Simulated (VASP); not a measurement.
OSZICAR of a VASP run on PtAl$_{2}$ (fluorite):

### OSZICAR
```
       N       E                     dE             d eps       ncg     rms          rms(c)
DAV:   1     0.499158065062E+02    0.49916E+02   -0.64187E+03  2304   0.106E+03
DAV:   2    -0.147863794695E+02   -0.64702E+02   -0.58224E+02  2660   0.183E+02
DAV:   3    -0.167539324744E+02   -0.19676E+01   -0.19385E+01  2880   0.313E+01
DAV:   4    -0.167721438492E+02   -0.18211E-01   -0.18204E-01  2656   0.357E+00
DAV:   5    -0.167724205357E+02   -0.27669E-03   -0.27667E-03  2876   0.467E-01    0.842E+00
DAV:   6    -0.163272217123E+02    0.44520E+00   -0.24603E+00  2632   0.154E+01    0.221E+00
DAV:   7    -0.162470352863E+02    0.80186E-01   -0.20270E-01  2528   0.463E+00    0.166E+00
DAV:   8    -0.162175973674E+02    0.29438E-01   -0.32504E-02  2644   0.180E+00    0.253E-01
DAV:   9    -0.162175896530E+02    0.77144E-05   -0.20211E-03  2676   0.440E-01    0.163E-01
DAV:  10    -0.162177439754E+02   -0.15432E-03   -0.36010E-04  2548   0.160E-01    0.190E-02
DAV:  11    -0.162177411361E+02    0.28393E-05   -0.23257E-05  2740   0.510E-02    0.797E-03
DAV:  12    -0.162177431594E+02   -0.20234E-05   -0.51149E-06  2488   0.167E-02    0.225E-03
DAV:  13    -0.162177431321E+02    0.27301E-07   -0.61235E-07  2848   0.781E-03
   1 F= -.16217743E+02 E0= -.16217615E+02  d E =-.162177E+02
       N       E                     dE             d eps       ncg     rms          rms(c)
DAV:   1    -0.162256734126E+02   -0.79303E-02   -0.57902E-02  2372   0.176E+00    0.101E-01
DAV:   2    -0.162256422682E+02    0.31144E-04   -0.12570E-03  2760   0.275E-01    0.503E-02
DAV:   3    -0.162256097392E+02    0.32529E-04   -0.11108E-04  2684   0.790E-02    0.138E-02
DAV:   4    -0.162256114981E+02   -0.17589E-05   -0.78038E-06  2744   0.223E-02    0.784E-03
DAV:   5    -0.162256120071E+02   -0.50899E-06   -0.40160E-07  2552   0.596E-03    0.208E-03
DAV:   6    -0.162256120374E+02   -0.30272E-07   -0.48010E-08  1452   0.209E-03
   2 F= -.16225612E+02 E0= -.16225479E+02  d E =-.786891E-02
       N       E                     dE             d eps       ncg     rms          rms(c)
DAV:   1    -0.162304401919E+02   -0.48282E-02   -0.16404E-01  2360   0.297E+00    0.164E-01
DAV:   2    -0.162304420118E+02   -0.18199E-05   -0.35300E-03  2760   0.459E-01    0.824E-02
DAV:   3    -0.162303683411E+02    0.73671E-04   -0.27089E-04  2636   0.124E-01    0.235E-02
DAV:   4    -0.162303731633E+02   -0.48222E-05   -0.19620E-05  2760   0.356E-02    0.127E-02
DAV:   5    -0.162303745549E+02   -0.13916E-05   -0.10193E-06  2524   0.943E-03    0.371E-03
DAV:   6    -0.162303747112E+02   -0.15632E-06   -0.14925E-07  1864   0.360E-03    0.581E-04
DAV:   7    -0.162303747151E+02   -0.38689E-08   -0.81081E-09  1328   0.789E-04
   3 F= -.16230375E+02 E0= -.16230318E+02  d E =-.126316E-01
       N       E                     dE             d eps       ncg     rms          rms(c)
DAV:   1    -0.162304065660E+02   -0.31855E-04   -0.93975E-04  2388   0.225E-01    0.123E-02
DAV:   2    -0.162304067246E+02   -0.15866E-06   -0.20112E-05  2756   0.345E-02    0.622E-03
DAV:   3    -0.162304063171E+02    0.40750E-06   -0.15212E-06  2636   0.927E-03    0.174E-03
DAV:   4    -0.162304063476E+02   -0.30472E-07   -0.99556E-08  1892   0.261E-03
   4 F= -.16230406E+02 E0= -.16230356E+02  d E =-.126632E-01
```

**Question.** Which electronic solver shows in the log?

**Answer.** It is blocked Davidson (ALGO = Normal, or the opening steps of other solvers). The INCAR had ALGO = Normal.

**Question.** Can the final energy be trusted as converged?

**Answer.** Self-consistency was reached. It stopped with EDIFF = 1E-7, NELM = 100, NSW = 30 and EDIFFG = -0.01 after 4 ionic steps (PBE GGA, plane waves, VASP's PBE PAW potentials (set 64)).

The compound is PtAl2 in the fluorite structure. This cell was strained or had an atom moved on purpose. Symmetry was kept, so distortions that lower it aren't found.
